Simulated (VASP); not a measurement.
Output of a VASP run:

OSZICAR:
```
       N       E                     dE             d eps       ncg     rms          rms(c)
DAV:   1     0.120269611029E+02    0.12027E+02   -0.44370E+03  1632   0.101E+03
DAV:   2    -0.133018362468E+02   -0.25329E+02   -0.24507E+02  2560   0.116E+02
DAV:   3    -0.135806640691E+02   -0.27883E+00   -0.27883E+00  1936   0.161E+01
DAV:   4    -0.135813901197E+02   -0.72605E-03   -0.72605E-03  2648   0.841E-01
DAV:   5    -0.135813903178E+02   -0.19813E-06   -0.19813E-06  1984   0.132E-02    0.694E+00
DAV:   6    -0.130171200541E+02    0.56427E+00   -0.15512E+00  1712   0.674E+00    0.380E+00
DAV:   7    -0.129340174893E+02    0.83103E-01   -0.23384E-01  2504   0.295E+00    0.126E+00
DAV:   8    -0.129261854357E+02    0.78321E-02   -0.27579E-02  1768   0.114E+00    0.205E-01
DAV:   9    -0.129264943541E+02   -0.30892E-03   -0.51584E-04  2432   0.205E-01    0.112E-01
DAV:  10    -0.129266936053E+02   -0.19925E-03   -0.29561E-04  1816   0.135E-01    0.265E-02
DAV:  11    -0.129267043390E+02   -0.10734E-04   -0.13823E-05  2384   0.323E-02    0.302E-02
DAV:  12    -0.129267051348E+02   -0.79581E-06   -0.32805E-06  1712   0.118E-02    0.566E-03
DAV:  13    -0.129267050957E+02    0.39135E-07   -0.72695E-08  1472   0.240E-03
   1 F= -.12926705E+02 E0= -.12926705E+02  d E =-.129267E+02
```

OUTCAR:
```
------------------------ aborting loop because EDIFF is reached ----------------------------------------
  FORCE on cell =-STRESS in cart. coord.  units (eV):
  Direction    XX          YY          ZZ          XY          YZ          ZX
  --------------------------------------------------------------------------------------
  Total       -0.5924275     -0.5924275     -0.2070557      0.0000000      0.0000000      0.0000000
  in kB      -39.6087363    -39.6087363    -13.8434093      0.0000000      0.0000000      0.0000000
  external PRESSURE =     -31.0202940 kB  Pullay stress =       0.0000000 kB
  volume of cell :       23.96
      direct lattice vectors                 reciprocal lattice vectors
     0.000000000  2.295877521  2.273146061    -0.217781652  0.217781652  0.219959469
     2.295877521  0.000000000  2.273146061     0.217781652 -0.217781652  0.219959469
     2.295877521  2.295877521  0.000000000     0.217781652  0.217781652 -0.219959469
  FREE ENERGIE OF THE ION-ELECTRON SYSTEM (eV)
  ---------------------------------------------------
  free  energy   TOTEN  =       -12.9267050957 eV

  energy  without entropy=      -12.9267050957  energy(sigma->0) =      -12.92670510

 reached required accuracy - stopping structural energy minimisation
```
(Selected blocks of OUTCAR.)

**POSCAR**
```
BP
1
    0.0000000000     2.2958775214     2.2731460608
    2.2958775214     0.0000000000     2.2731460608
    2.2958775214     2.2958775214     0.0000000000
B P
1 1
Direct
  0.0000000000   0.0000000000   0.0000000000
  0.2500000000   0.2500000000   0.2500000000
```

### Question
Write an INCAR and KPOINTS that could have produced this output.

### Answer
This is not unique; one that fits is the input of the run itself, PBE GGA, plane waves, VASP's PBE PAW potentials (set 64).

**INCAR**
```
! general
SYSTEM = BP
PREC   = Accurate
ENCUT  = 600
LREAL  = F   ! projection in real space or not
LASPH  = T

! electronic loop
EDIFF  = 1E-7   ! SCF stop (eV)
NELM   = 100   ! most electronic steps
ALGO   = Normal   ! blocked Davidson

! smearing
ISMEAR = 0   ! Gaussian
SIGMA  = 0.05   ! width (eV)

! functional
GGA    = PE   ! PBE

! ions
IBRION = 2
NSW    = 30   ! most ionic steps
ISIF   = 2   ! forces and stress, cell fixed
EDIFFG = -0.01

! output
LWAVE  = F
LCHARG = F
```

File KPOINTS:
```
Automatic mesh
0
Gamma
10 10 10
0 0 0
```

POTCAR, in this order: B P (PBE.64 set). Program: vasp_std.

The compound is BP in the zinc blende structure. This cell was strained or had an atom moved on purpose.
